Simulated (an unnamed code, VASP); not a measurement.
# Cross-check of SnTe (puckered SnTe, 1 layer) between VASP and the unnamed code, part 2 of 2

One calculation is typed for both programs; each brings its own data sets. How far apart do they land? Of the first pair: The structure shown is the start of the unnamed-code relaxation below; VASP solves that cell, so the two are compared at the walk's first step.

VASP 6.6.1 and the unnamed code.

So far: The structure; the unnamed code: relaxation, PBE; VASP: single point, PBE, start cell, pair 1.

### 3. VASP: single point, PBE, start cell, pair 1 (continued)

Level of this step: PBE; plane waves and PAW (Sn_d, Te) (VASP).

Numbers of over 12 decimals in the logs are rounded to 6 here.

From OUTCAR (step 3):

```text
ion  position               nearest neighbor table
   1  0.060  0.000  0.417-   3 2.86   3 2.86   4 2.93   3 3.64   3 3.64
   2  0.560  0.500  0.583-   4 2.86   4 2.86   3 2.93   4 3.64   4 3.64
   3  0.440  0.500  0.423-   1 2.86   1 2.86   2 2.93   1 3.64   1 3.64
   4  0.940  0.000  0.577-   2 2.86   2 2.86   1 2.93   2 3.64   2 3.64

  LATTYP: Found a simple orthorhombic cell.
 ALAT       =     4.5500000000
 B/A-ratio  =     1.0043956044
 C/A-ratio  =     3.9518241758

 Subroutine GETGRP returns: Found  4 space group operations
 (whereof  2 operations were pure point group operations)

The static configuration has the point symmetry C_1h.
 The point group associated with its full space group is C_2v.

 Found     25 irreducible k-points:

   k-points           NKPTS =     25   k-points in BZ     NKDIM =     25   number of bands    NBANDS=     26

   dimension x,y,z NGX =    30 NGY =   30 NGZ =  120
   dimension x,y,z NGXF=    60 NGYF=   60 NGZF=  240

   ENCUT  =  400.0 eV  29.40 Ry    5.42 a.u.   7.45  7.42 29.32*2*pi/ulx,y,z

   NELECT =      40.0000    total number of electrons

 k-points in reciprocal lattice and weights: Automatic mesh
   0.00000000  0.00000000  0.00000000       0.016
   0.12500000  0.00000000  0.00000000       0.031
   0.25000000  0.00000000  0.00000000       0.031
   0.37500000  0.00000000  0.00000000       0.031
   0.50000000  0.00000000  0.00000000       0.016
   0.00000000  0.12500000  0.00000000       0.031
   0.12500000  0.12500000  0.00000000       0.062
   0.25000000  0.12500000  0.00000000       0.062
   0.37500000  0.12500000  0.00000000       0.062
[...]
0.37500000  0.50000000  0.00000000       0.031
   0.50000000  0.50000000  0.00000000       0.016

 dipolmoment           0.000000      0.000000     -0.000000 electrons x Angstroem

 average (electrostatic) potential at core
       1-107.6310       2-107.6310       3 -94.8961       4 -94.8961

 E-fermi :  -0.3402

 k-point     1 :       0.0000    0.0000    0.0000
  band No.  band energies     occupation
    ...
     16      -4.0168      2.00000
     17      -3.2436      2.00000
     18      -2.8806      2.00000
     19      -1.9645      2.00000
     20      -0.9796      1.99999
     21       0.3896      0.00000
     22       1.1497      0.00000
     23       1.7922      0.00000
     24       2.9801      0.00000
     25       3.1938      0.00000
    ...

 k-point     2 :       0.1250    0.0000    0.0000
  band No.  band energies     occupation
    ...
     16      -3.9222      2.00000
     17      -3.1067      2.00000
     18      -2.8269      2.00000
     19      -1.7384      2.00000
     20      -1.1140      2.00000
     21       0.4489      0.00000
     22       1.3874      0.00000
     23       1.5396      0.00000
     24       2.6966      0.00000
     25       3.0827      0.00000
    ...

 k-point     3 :       0.2500    0.0000    0.0000
  band No.  band energies     occupation
    ...
     16      -3.6533      2.00000
     17      -2.7713      2.00000
     18      -2.7109      2.00000
     19      -1.4796      2.00000
     20      -1.2593      2.00000
     21       0.6669      0.00000
     22       0.8346      0.00000
     23       1.6623      0.00000
     24       1.8512      0.00000
     25       2.9151      0.00000
    ...

  Total        4.2321709      3.9582557      0.8781699      0.0000000      0.0000000      0.0000000
  in kB       18.1358189     16.9620296      3.7631584      0.0000000      0.0000000      0.0000000
  external PRESSURE =      12.9536690 kB  Pullay stress =       0.0000000 kB

  energy-cutoff  :      400.00
  volume of cell :      373.88
      direct lattice vectors                 reciprocal lattice vectors
     4.570000000  0.000000000  0.000000000     0.218818381  0.000000000  0.000000000
     0.000000000  4.550000000  0.000000000     0.000000000  0.219780220  0.000000000
     0.000000000  0.000000000 17.980800000     0.000000000  0.000000000  0.055614878

 POSITION                                       TOTAL-FORCE (eV/Angst)
 -----------------------------------------------------------------------------------
      0.27420      0.00000      7.50000        -1.021173      0.000000     -0.137308
      2.55920      2.27500     10.48080        -1.021173      0.000000      0.137308
      2.01080      2.27500      7.60000         1.021173      0.000000     -0.181416
      4.29580      0.00000     10.38080         1.021173      0.000000      0.181416
 -----------------------------------------------------------------------------------
    total drift:                                0.002737      0.000000     -0.000006

  FREE ENERGIE OF THE ION-ELECTRON SYSTEM (eV)
  ---------------------------------------------------
  free  energy   TOTEN  =       -14.5043111620 eV

  energy  without entropy=      -14.5043100433  energy(sigma->0) =      -14.50431060

 vacuum level on the upper side and lower side of the slab         3.569         3.569

 total charge
# of ion       s       p       d       tot
------------------------------------------
    1        1.344   0.836   9.981  12.161
    2        1.344   0.836   9.981  12.161
    3        1.380   2.008   0.028   3.416
    4        1.380   2.008   0.028   3.416
--------------------------------------------------
tot          5.447   5.689  20.018  31.154

[... 3 further parts left out ...]
```

### 4. Comparison

Known differences besides the potentials themselves: the data sets hold 60 valence electrons in the unnamed code (on its default PAW (the set named soft_2) files) and 40 in VASP; the cutoff is 420 eV in the unnamed code and 400 eV in VASP. Total energies have different zeros and are not compared.

Forces (eV/Å; atoms numbered as in POSCAR):

```csv
atom,"unnamed code x, y, z","VASP x, y, z"
Sn1,"-1.010, 0.000, -0.125","-1.021, 0.000, -0.137"
Sn2,"-1.010, 0.000, 0.125","-1.021, 0.000, 0.137"
Te3,"1.010, 0.000, -0.172","1.021, 0.000, -0.181"
Te4,"1.010, 0.000, 0.172","1.021, 0.000, 0.181"
```

The forces differ by 8.9 meV/Å r.m.s., which is 1.5 % of the r.m.s. force of 0.597 eV/Å (both taken over all components). Where the cell holds vacuum, a pressure given here is an average over it and none of the material.

### 5. The unnamed code: relaxation, PBE

This run makes the geometry at which the two programs are then compared.

The structure compared here is the end of the unnamed-code relaxation.

This is the run of step 2 again, met here at its other cell.

### 6. VASP: single point, PBE, cell relaxed in part, pair 2

The same cell, functional, mesh and smearing now go to VASP, with its own data sets.

The input, INCAR:

```
SYSTEM = SnTe
PREC = Accurate
ENCUT = 500
EDIFF = 1E-06
NELM = 120
ISMEAR = -1
SIGMA = 0.05
LREAL = .FALSE.
ALGO = Normal
GGA = PE
NBANDS = 26
LORBIT = 11
LWAVE = .FALSE.
LCHARG = .FALSE.
ISIF = 2
LDIPOL = .TRUE.
IDIPOL = 3
DIPOL = 0.5 0.5 0.5
LVHAR = .TRUE.
LASPH = .TRUE.
GGA_COMPAT = .FALSE.
EFERMI = MIDGAP
NELMDL = -8
KPAR = 2
```

The input, POSCAR:

```
SnTe
1.0
    4.6128948444      0.0000000000      0.0000000000
    0.0000000000      4.5451981877      0.0000000000
    0.0000000000      0.0000000000     17.9808000000
Sn Te
2 2
Direct
    0.0184351928      0.0000000000      0.4251549408
    0.5184351928      0.5000000000      0.5748449782
    0.4815648073      0.5000000000      0.4123282622
    0.9815648072      0.0000000000      0.5876716569
```

The input, KPOINTS:

```
Automatic mesh
0
Gamma
8 8 1
0 0 0
```

Potentials, in the order of the species: Sn_d and Te (PBE family, release 64).

Command:

```bash
mpirun -np 2 vasp_std
```

Log:

```text
[... set-up lines as in an earlier step ...]
 entering main loop
       N       E                     dE             d eps       ncg     rms          rms(c)
DAV:   1     0.286747668536E+03    0.28675E+03   -0.16994E+04  1476   0.125E+03
DAV:   2     0.129640333637E+02   -0.27378E+03   -0.26969E+03  1552   0.284E+02
DAV:   3    -0.139602033094E+02   -0.26924E+02   -0.26826E+02  1616   0.109E+02
DAV:   4    -0.150343528719E+02   -0.10741E+01   -0.10729E+01  1758   0.246E+01
[...]
DAV:  31    -0.148643442462E+02   -0.95415E-05   -0.73614E-07  1144   0.333E-03    0.519E-03
DAV:  32    -0.148643481837E+02   -0.39375E-05   -0.19420E-07  1074   0.232E-03    0.190E-03
DAV:  33    -0.148643489626E+02   -0.77889E-06   -0.42175E-08   946   0.125E-03
   1 F= -.14864349E+02 E0= -.14864343E+02  d E =-.126079E-04
```

Parts of OUTCAR (step 6):

```text
  Total       -0.0378657      0.0262050      0.0454492      0.0000000      0.0000000      0.0000000
  in kB       -0.1609241      0.1113679      0.1931532      0.0000000      0.0000000      0.0000000
  external PRESSURE =       0.0478656 kB  Pullay stress =       0.0000000 kB

 POSITION                                       TOTAL-FORCE (eV/Angst)
 -----------------------------------------------------------------------------------
      0.08504      0.00000      7.64463        -0.006444      0.000000     -0.010068
      2.39149      2.27260     10.33617        -0.006444      0.000000      0.010068
      2.22141      2.27260      7.41399         0.006444      0.000000     -0.014258
      4.52786      0.00000     10.56681         0.006444      0.000000      0.014258
 -----------------------------------------------------------------------------------
    total drift:                               -0.000091      0.000000      0.002348

  FREE ENERGIE OF THE ION-ELECTRON SYSTEM (eV)
  ---------------------------------------------------
  free  energy   TOTEN  =       -14.8643489626 eV

  energy  without entropy=      -14.8643363546  energy(sigma->0) =      -14.86434266

[... 1 part as in an earlier step ...]

[... 2 further parts left out ...]
[key lines of the parts left out:]
E-fermi :  -0.2148
```

### 7. Differences

What differs besides the data sets and the points named for the pairs above, as far as they apply: the data sets hold 60 valence electrons in the unnamed code (on its default PAW (the set named soft_2) files) and 40 in VASP; the cutoff is 420 eV in the unnamed code and 500 eV in VASP; the unnamed code's pressure holds a Pulay correction, VASP's none. Total energies have different zeros and are not compared.

The two programs side by side:

```csv
quantity,unnamed code,VASP,difference
pressure (GPa),0.00,0.00,0.00
gap on the k mesh (eV),0.907,0.900,+0.006
```

The largest component of a force difference here is 11 meV/Å. A gap on the mesh is an upper bound, since the band edges may lie between its points. Where the cell holds vacuum, a pressure given here is an average over it and none of the material.

### 8. Outcome

| Property | Result |
| --- | --- |
| r.m.s. force difference (single point, PBE, start cell, pair 1) | 1.5 % of the r.m.s. force |
| difference in gap on the k mesh (single point, PBE, cell relaxed in part, pair 2) | 0.0063 eV |
| r.m.s. force difference (single point, PBE, cell relaxed in part, pair 2) | 7.2 meV/Å |

**Reading.** The r.m.s. force difference is 7.2 meV/Å (single point, PBE, cell relaxed in part, pair 2), within the 12 meV/Å picked in this series as the mark of a large difference. The data sets hold unlike numbers of valence electrons (60 in the unnamed code and 40 in VASP), so part of the differences may come from the potentials. Such differences can come from data sets, numerical settings and the points named under the comparisons, not from the functional's error against experiment.

[Lines on the potential files, build, host, timing and source positions are cut from VASP's logs without a mark.]

[Logs are printed without paths, hosts, clocks, repeated set-up lines and the standing remarks that a program may print on its own settings, such as how far it seeks lower states.]

[Hosts, paths, dates, database ids (printed as entryN), source tags and the programs' standing remarks are cut or masked in the printed files.]

[VASP runs that did not converge can be left out without a line of their own.]
